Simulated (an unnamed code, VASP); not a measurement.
**BAs: VASP beside the unnamed code**

Wanted: the spread between two codes on one cell, functional and k mesh. The cell is taken from a series of runs on this material, whose earlier steps may have relaxed, scaled, displaced or heated it; both programs get it as it stands.

Main program and level: unnamed code; plane waves, with VASP 6.6.1 beside it; PBE.

## (1) Set-up

The cell holds 2 atoms: 1 B and 1 As. Cell: a = 3.554 Å, b = 3.428 Å, c = 23.800 Å, α = 90.0°, β = 90.0°, γ = 121.2°. Vacuum lies along c.

Coordinates:

```cif
data_structure
_symmetry_space_group_name_H-M 'P 1'
_symmetry_Int_Tables_number 1
_cell_length_a 3.5537
_cell_length_b 3.4276
_cell_length_c 23.8000
_cell_angle_alpha 90.000
_cell_angle_beta 90.000
_cell_angle_gamma 121.225
_cell_volume 247.90
loop_
_atom_site_label
_atom_site_type_symbol
_atom_site_fract_x
_atom_site_fract_y
_atom_site_fract_z
_atom_site_occupancy
B1 B 0.33163 0.66326 0.42017 1
As2 As 0.66837 0.33674 0.42017 1
```

## (2) VASP: zone-centre phonons, PBE, pair 1

Second derivatives magnify differences that forces hide, and they need a tight electronic threshold.

Lines of VASP's logs that name or quote its potential files are left out.

Input file INCAR:

```
SYSTEM = BAs
PREC = Accurate
ENCUT = 500
EDIFF = 1E-08
NELM = 120
ISMEAR = 0
SIGMA = 0.01
LREAL = .FALSE.
ALGO = Normal
GGA = PE
NBANDS = 10
LORBIT = 11
LWAVE = .FALSE.
LCHARG = .FALSE.
ISIF = 2
IBRION = 8
LASPH = .TRUE.
GGA_COMPAT = .FALSE.
EFERMI = MIDGAP
NELMDL = -8
KPAR = 2
```

Input file POSCAR:

```
BAs
1.0
    3.5536917368      0.0000000000      0.0000000000
   -1.7768458684      2.9310355441      0.0000000000
    0.0000000000      0.0000000000     23.8000000000
B As
1 1
Direct
    0.3316320630      0.6632641259      0.4201680672
    0.6683679371      0.3367358741      0.4201680672
```

Input file KPOINTS:

```
Automatic mesh
0
Gamma
9 9 1
0 0 0
```

PAW data sets: B and As (PBE family, release 64).

On the command line:

```sh
> mpirun -np 2 vasp_std
```

Numbers of over 12 decimals in the logs are rounded to 6 here.

Output:

```text
[banner, memory and clock lines left out]
running    2 mpi-ranks, on    1 nodes
 distrk:  each k-point on    1 cores,    2 groups
 distr:  one band on    1 cores,    1 groups

 POSCAR found type information on POSCAR B As
 POSCAR found :  2 types and       2 ions
 LDA part: xc-table for (Slater+PW92), standard interpolation
 POSCAR, INCAR and KPOINTS ok, starting setup
 FFT: planning ... GRIDC
 FFT: planning ... GRID_SOFT
 FFT: planning ... GRID
 WAVECAR not read
 entering main loop
       N       E                     dE             d eps       ncg     rms          rms(c)
DAV:   1     0.474779771374E+02    0.47478E+02   -0.22864E+03   500   0.485E+02
DAV:   2    -0.630268860618E+01   -0.53781E+02   -0.46514E+02   718   0.826E+01
DAV:   3    -0.110123125397E+02   -0.47096E+01   -0.47057E+01   686   0.359E+01
DAV:   4    -0.110741236903E+02   -0.61811E-01   -0.61804E-01   834   0.464E+00
DAV:   5    -0.110742656805E+02   -0.14199E-03   -0.14199E-03   694   0.195E-01
DAV:   6    -0.110742662517E+02   -0.57115E-06   -0.57111E-06   826   0.129E-02
DAV:   7    -0.110742662540E+02   -0.22857E-08   -0.22514E-08   748   0.635E-04
DAV:   8    -0.110742662540E+02   -0.46612E-11   -0.81342E-12   818   0.407E-05    0.436E+00
DAV:   9    -0.106374249104E+02    0.43684E+00   -0.20608E+00   600   0.509E+00    0.219E+00
DAV:  10    -0.105806996251E+02    0.56725E-01   -0.98140E-02   778   0.175E+00    0.998E-01
DAV:  11    -0.105627134078E+02    0.17986E-01   -0.43678E-02   684   0.997E-01    0.163E-01
DAV:  12    -0.105620636800E+02    0.64973E-03   -0.11672E-03   762   0.177E-01    0.974E-02
DAV:  13    -0.105609905502E+02    0.10731E-02   -0.63865E-04   714   0.140E-01    0.384E-02
DAV:  14    -0.105609592249E+02    0.31325E-04   -0.52778E-05   684   0.345E-02    0.304E-02
[...]
DAV:  19    -0.105619727685E+02   -0.60910E-04   -0.42801E-06   700   0.648E-03    0.195E-03
DAV:  20    -0.105620011527E+02   -0.28384E-04   -0.20163E-06   708   0.427E-03    0.970E-04
DAV:  21    -0.105620061804E+02   -0.50276E-05   -0.10069E-07   758   0.106E-03    0.811E-04
DAV:  22    -0.105620096781E+02   -0.34978E-05   -0.11714E-07   648   0.108E-03    0.288E-04
DAV:  23    -0.105620100712E+02   -0.39305E-06   -0.55471E-09   708   0.308E-04    0.136E-04
DAV:  24    -0.105620102786E+02   -0.20739E-06   -0.23680E-09   572   0.167E-04    0.233E-05
DAV:  25    -0.105620103104E+02   -0.31806E-07   -0.12146E-10   622   0.503E-05    0.240E-05
DAV:  26    -0.105620103127E+02   -0.22588E-08    0.90798E-11   592   0.203E-05
   1 F= -.10562010E+02 E0= -.10562010E+02  d E =0.000000E+00
 Linear response reoptimize wavefunctions to high precision
DAV:   1    -0.105620103142E+02   -0.15612E-08    0.99367E-11   610   0.121E-05
DAV:   2    -0.105620103142E+02   -0.14779E-10    0.11074E-10   794   0.126E-06
 Linear response DOF=           6
 Linear response progress:
  Degree of freedom:   1/  6
       N       E                     dE             d eps       ncg     rms          rms(c)
RMM:   1    -0.425070480119E-01   -0.42507E-01    0.20817E-02  1728   0.113E+00
RMM:   2    -0.406359650286E-01    0.18711E-02   -0.16954E-03  1421   0.250E-01    0.101E-01
RMM:   3    -0.406595811997E-01   -0.23616E-04   -0.23395E-04  1300   0.816E-02    0.547E-02
RMM:   4    -0.408983636796E-01   -0.23878E-03   -0.21139E-04  1312   0.746E-02    0.739E-03
RMM:   5    -0.408495047518E-01    0.48859E-04   -0.41960E-06  1391   0.131E-02    0.106E-03
RMM:   6    -0.408456399711E-01    0.38648E-05   -0.17071E-07  1489   0.206E-03    0.381E-04
RMM:   7    -0.408443902277E-01    0.12497E-05   -0.56485E-08  1522   0.581E-04    0.880E-05
RMM:   8    -0.408450715700E-01   -0.68134E-06   -0.63597E-08  1599   0.232E-04    0.179E-05
RMM:   9    -0.408450429771E-01    0.28593E-07   -0.67919E-08  1578   0.109E-04    0.316E-06
RMM:  10    -0.408450652824E-01   -0.22305E-07   -0.68335E-08  1673   0.706E-05    0.193E-06
RMM:  11    -0.408450693311E-01   -0.40487E-08   -0.69334E-08  1572   0.652E-05    0.765E-07
 first order change of Fermi-energy   0.14888E-03
 force on displaced ion       1 direction 1 : -17.840   0.028   0.000
 Linear response progress:
  Degree of freedom:   2/  6
       N       E                     dE             d eps       ncg     rms          rms(c)
RMM:   1    -0.425320237331E-01   -0.42532E-01    0.24207E-02  1032   0.113E+00
RMM:   2    -0.411713623479E-01    0.13607E-02   -0.17435E-03   875   0.249E-01    0.101E-01
RMM:   3    -0.412050132878E-01   -0.33651E-04   -0.21448E-04   803   0.787E-02    0.554E-02
RMM:   4    -0.414550525338E-01   -0.25004E-03   -0.19790E-04   853   0.734E-02    0.742E-03
RMM:   5    -0.414122236478E-01    0.42829E-04   -0.40931E-06   944   0.127E-02    0.114E-03
RMM:   6    -0.414085762609E-01    0.36474E-05   -0.17719E-07  1007   0.211E-03    0.399E-04
RMM:   7    -0.414075576378E-01    0.10186E-05   -0.87649E-08   981   0.634E-04    0.118E-04
RMM:   8    -0.414081453715E-01   -0.58773E-06   -0.79354E-08   979   0.325E-04    0.447E-05
RMM:   9    -0.414079147840E-01    0.23059E-06   -0.77643E-08   993   0.242E-04    0.298E-05
RMM:  10    -0.414080601811E-01   -0.14540E-06   -0.77473E-08  1045   0.231E-04    0.174E-05
RMM:  11    -0.414080695823E-01   -0.94013E-08   -0.77995E-08  1082   0.194E-04    0.929E-06
 first order change of Fermi-energy   0.73906E-01
 force on displaced ion       1 direction 2 :   0.000 -20.030   0.000
 Linear response progress:
  Degree of freedom:   3/  6
       N       E                     dE             d eps       ncg     rms          rms(c)
RMM:   1    -0.450237895530E-01   -0.45024E-01    0.12598E-02   911   0.101E+00
RMM:   2    -0.452595572866E-01   -0.23577E-03   -0.70301E-04   863   0.139E-01    0.111E-01
RMM:   3    -0.452502879463E-01    0.92693E-05   -0.19974E-04   938   0.718E-02    0.577E-02
RMM:   4    -0.454246848035E-01   -0.17440E-03   -0.13210E-04   939   0.589E-02    0.107E-02
RMM:   5    -0.453363128169E-01    0.88372E-04   -0.98440E-06   936   0.160E-02    0.203E-03
RMM:   6    -0.453258980545E-01    0.10415E-04   -0.35751E-07   945   0.291E-03    0.586E-04
RMM:   7    -0.453188263244E-01    0.70717E-05   -0.81497E-08   952   0.105E-03    0.131E-04
RMM:   8    -0.453196645065E-01   -0.83818E-06   -0.59867E-08  1023   0.429E-04    0.578E-05
RMM:   9    -0.453191640313E-01    0.50048E-06   -0.55083E-08   994   0.179E-04    0.322E-05
RMM:  10    -0.453194072633E-01   -0.24323E-06   -0.60619E-08  1058   0.255E-04    0.170E-05
RMM:  11    -0.453194934032E-01   -0.86140E-07   -0.54715E-08  1069   0.123E-04    0.788E-06
RMM:  12    -0.453195119124E-01   -0.18509E-07   -0.57325E-08  1072   0.907E-05    0.428E-06
RMM:  13    -0.453194927740E-01    0.19138E-07   -0.56828E-08  1057   0.764E-05    0.219E-06
RMM:  14    -0.453194688120E-01    0.23962E-07   -0.54074E-08  1051   0.768E-05    0.192E-06
RMM:  15    -0.453194668351E-01    0.19769E-08   -0.62945E-08  1014   0.740E-05    0.102E-06
 first order change of Fermi-energy  -0.78796E-04
 force on displaced ion       1 direction 3 :  -0.000   0.000  -1.257
 Linear response progress:
  Degree of freedom:   4/  6
       N       E                     dE             d eps       ncg     rms          rms(c)
RMM:   1    -0.409317420707E-01   -0.40932E-01    0.55050E-02  1756   0.121E+00
RMM:   2    -0.399271009155E-01    0.10046E-02   -0.18555E-03  1448   0.275E-01    0.114E-01
RMM:   3    -0.399372633180E-01   -0.10162E-04   -0.94554E-05  1305   0.562E-02    0.659E-02
RMM:   4    -0.401348544488E-01   -0.19759E-03   -0.56568E-05  1417   0.455E-02    0.494E-03
RMM:   5    -0.401165995146E-01    0.18255E-04   -0.10631E-06  1449   0.746E-03    0.189E-03
RMM:   6    -0.401088389547E-01    0.77606E-05    0.24190E-07  1479   0.235E-03    0.567E-04
RMM:   7    -0.401115866022E-01   -0.27476E-05   -0.13236E-07  1526   0.781E-04    0.136E-04
RMM:   8    -0.401115848765E-01    0.17257E-08   -0.57755E-08  1627   0.286E-04    0.289E-05
 first order change of Fermi-energy  -0.14694E-03
 force on displaced ion       2 direction 1 : -17.839   0.037   0.000
 Linear response progress:
  Degree of freedom:   5/  6
       N       E                     dE             d eps       ncg     rms          rms(c)
RMM:   1    -0.389330966920E-01   -0.38933E-01    0.64388E-02  1091   0.120E+00
RMM:   2    -0.392662360893E-01   -0.33314E-03   -0.15816E-03   894   0.258E-01    0.113E-01
RMM:   3    -0.392645037591E-01    0.17323E-05   -0.86560E-05   819   0.557E-02    0.649E-02
RMM:   4    -0.394373557630E-01   -0.17285E-03   -0.47170E-05   905   0.429E-02    0.623E-03
RMM:   5    -0.394411692611E-01   -0.38135E-05   -0.16754E-06   956   0.754E-03    0.262E-03
RMM:   6    -0.394326955927E-01    0.84737E-05   -0.38150E-07   980   0.318E-03    0.481E-04
RMM:   7    -0.394338716749E-01   -0.11761E-05   -0.55002E-08  1024   0.696E-04    0.196E-04
RMM:   8    -0.394344251196E-01   -0.55344E-06   -0.37229E-08   969   0.439E-04    0.477E-05
RMM:   9    -0.394343994792E-01    0.25640E-07   -0.39839E-08  1016   0.225E-04    0.355E-05
RMM:  10    -0.394346252269E-01   -0.22575E-06   -0.44356E-08  1028   0.254E-04    0.299E-05
RMM:  11    -0.394346059128E-01    0.19314E-07   -0.37859E-08  1084   0.177E-04    0.949E-06
RMM:  12    -0.394345661804E-01    0.39732E-07   -0.34915E-08  1088   0.133E-04    0.708E-06
RMM:  13    -0.394345565172E-01    0.96632E-08   -0.43143E-08  1082   0.125E-04    0.308E-06
 first order change of Fermi-energy  -0.74973E-01
 force on displaced ion       2 direction 2 :  -0.000 -20.037   0.000
 Linear response progress:
  Degree of freedom:   6/  6
       N       E                     dE             d eps       ncg     rms          rms(c)
RMM:   1    -0.698166974178E-01   -0.69817E-01    0.64021E-02   946   0.111E+00
RMM:   2    -0.704441183527E-01   -0.62742E-03   -0.10451E-03   843   0.182E-01    0.427E-02
RMM:   3    -0.705503664769E-01   -0.10625E-03   -0.71285E-05   916   0.408E-02    0.268E-02
RMM:   4    -0.706526848756E-01   -0.10232E-03   -0.16311E-05   944   0.235E-02    0.331E-03
RMM:   5    -0.706405040226E-01    0.12181E-04   -0.15562E-06   935   0.570E-03    0.129E-03
RMM:   6    -0.706409309257E-01   -0.42690E-06   -0.28863E-07   957   0.246E-03    0.551E-04
RMM:   7    -0.706470271219E-01   -0.60962E-05   -0.14489E-07   960   0.172E-03    0.209E-04
RMM:   8    -0.706475930392E-01   -0.56592E-06   -0.35981E-08   960   0.455E-04    0.167E-04
RMM:   9    -0.706507705305E-01   -0.31775E-05   -0.79657E-08  1027   0.660E-04    0.894E-05
RMM:  10    -0.706506412807E-01    0.12925E-06   -0.36546E-08  1077   0.337E-04    0.317E-05
RMM:  11    -0.706506580972E-01   -0.16817E-07   -0.25098E-08  1017   0.200E-04    0.166E-05
RMM:  12    -0.706505810471E-01    0.77050E-07   -0.24591E-08  1083   0.178E-04    0.898E-06
RMM:  13    -0.706506015374E-01   -0.20490E-07   -0.21404E-08  1087   0.109E-04    0.439E-06
RMM:  14    -0.706506579946E-01   -0.56457E-07   -0.21494E-08  1082   0.927E-05    0.254E-06
RMM:  15    -0.706506633204E-01   -0.53259E-08   -0.88823E-08  1052   0.741E-05    0.154E-06
 first order change of Fermi-energy   0.57296E-04
 force on displaced ion       2 direction 3 :   0.000  -0.001  -1.258
 Linear response finished
```

Parts of OUTCAR (step 2):

```text
ion  position               nearest neighbor table
   1  0.332  0.663  0.420-   2 1.97   2 2.02   2 2.02
   2  0.668  0.337  0.420-   1 1.97   1 2.02   1 2.02

  LATTYP: Found a base centered orthorhombic cell.
 ALAT       =     3.5536917368
 B/A-ratio  =     1.6495721977
 C/A-ratio  =     6.6972606975

 Subroutine GETGRP returns: Found  4 space group operations
 (whereof  2 operations were pure point group operations)

The static configuration has the point symmetry C_1h.
 The point group associated with its full space group is C_2v.

 Found     25 irreducible k-points:

   k-points           NKPTS =     25   k-points in BZ     NKDIM =     25   number of bands    NBANDS=     10

   dimension x,y,z NGX =    28 NGY =   28 NGZ =  180
   dimension x,y,z NGXF=    56 NGYF=   56 NGZF=  360

   ENCUT  =  500.0 eV  36.75 Ry    6.06 a.u.   6.48  6.25 43.39*2*pi/ulx,y,z

   NELECT =       8.0000    total number of electrons

 k-points in reciprocal lattice and weights: Automatic mesh
   0.00000000  0.00000000  0.00000000       0.012
   0.11111111 -0.00000000  0.00000000       0.049
   0.22222222 -0.00000000  0.00000000       0.049
   0.33333333 -0.00000000  0.00000000       0.049
   0.44444444 -0.00000000  0.00000000       0.049
   0.00000000  0.11111111  0.00000000       0.025
   0.11111111  0.11111111  0.00000000       0.049
   0.22222222  0.11111111  0.00000000       0.049
   0.33333333  0.11111111  0.00000000       0.049
[...]
0.00000000  0.44444444  0.00000000       0.025
   0.11111111  0.44444444  0.00000000       0.025

 average (electrostatic) potential at core
       1 -37.1585       2 -58.4241

  Total       -3.3821293     -0.7622895     -0.0046435      0.0000000      0.0000000      0.0000000
  in kB      -21.8586329     -4.9266613     -0.0300110      0.0000000      0.0000000      0.0000000
  external PRESSURE =      -8.9384351 kB  Pullay stress =       0.0000000 kB

  energy-cutoff  :      500.00
  volume of cell :      247.90
      direct lattice vectors                 reciprocal lattice vectors
     3.553691737  0.000000000  0.000000000     0.281397508  0.170588174  0.000000000
    -1.776845868  2.931035544  0.000000000     0.000000000  0.341176347  0.000000000
     0.000000000  0.000000000 23.800000000     0.000000000  0.000000000  0.042016807

 POSITION                                       TOTAL-FORCE (eV/Angst)
 -----------------------------------------------------------------------------------
      0.00000      1.94405     10.00000         0.000000     -0.011446      0.000000
      1.77685      0.98698     10.00000         0.000000      0.011446      0.000000
 -----------------------------------------------------------------------------------
    total drift:                                0.000000     -0.000025     -0.000002

 Eigenvectors and eigenvalues of the dynamical matrix
 ----------------------------------------------------

   1 f  =   22.763392 THz   143.026610 2PiTHz  759.305026 cm-1    94.141783 meV
             X         Y         Z           dx          dy          dz
      0.000000  1.944051 10.000000     0.000000    0.934806    0.000000
      1.776846  0.986985 10.000000     0.000000   -0.355159    0.000000

   2 f  =   21.482478 THz   134.978389 2PiTHz  716.578330 cm-1    88.844350 meV
             X         Y         Z           dx          dy          dz
      0.000000  1.944051 10.000000     0.934831   -0.000000    0.000000
      1.776846  0.986985 10.000000    -0.355092    0.000000    0.000000

   3 f  =    5.702946 THz    35.832666 2PiTHz  190.229801 cm-1    23.585479 meV
             X         Y         Z           dx          dy          dz
      0.000000  1.944051 10.000000     0.000000    0.000000    0.934773
      1.776846  0.986985 10.000000     0.000000    0.000000   -0.355244

   4 f/i=    0.000328 THz     0.002061 2PiTHz    0.010941 cm-1     0.001356 meV
             X         Y         Z           dx          dy          dz
      0.000000  1.944051 10.000000     0.355092   -0.000000    0.000000
      1.776846  0.986985 10.000000     0.934831   -0.000000    0.000000

   5 f/i=    0.000840 THz     0.005279 2PiTHz    0.028027 cm-1     0.003475 meV
             X         Y         Z           dx          dy          dz
      0.000000  1.944051 10.000000     0.000000    0.000000   -0.355244
      1.776846  0.986985 10.000000     0.000000    0.000000   -0.934773

   6 f/i=    0.001276 THz     0.008016 2PiTHz    0.042556 cm-1     0.005276 meV
             X         Y         Z           dx          dy          dz
      0.000000  1.944051 10.000000     0.000000    0.355159    0.000000
      1.776846  0.986985 10.000000     0.000000    0.934806    0.000000

 ELASTIC MODULI CONTR FROM IONIC RELAXATION (kBar)
 Direction    XX          YY          ZZ          XY          YZ          ZX
 --------------------------------------------------------------------------------
 XX         -13.0614     23.2255      0.0003      0.0000      0.0000      0.0000
 YY          23.2255    -41.2991     -0.0005     -0.0000     -0.0000      0.0000
 ZZ           0.0003     -0.0005     -0.0000     -0.0000      0.0000      0.0000
 XY           0.0000     -0.0000     -0.0000    -11.9120     -0.0000      0.0000
 YZ           0.0000     -0.0000      0.0000     -0.0000     -0.0004      0.0000
 ZX           0.0000      0.0000      0.0000      0.0000      0.0000      0.0000
 --------------------------------------------------------------------------------
```

[end of part 1 of 3]

[Lines on the potential files, build, host, timing and source positions are cut from VASP's logs without a mark.]

[Logs are printed without paths, hosts, clocks, repeated set-up lines and the standing remarks that a program may print on its own settings, such as how far it seeks lower states.]

[Hosts, paths, dates, database ids (printed as entryN), source tags and the programs' standing remarks are cut or masked in the printed files.]

[VASP runs that did not converge can be left out without a line of their own.]
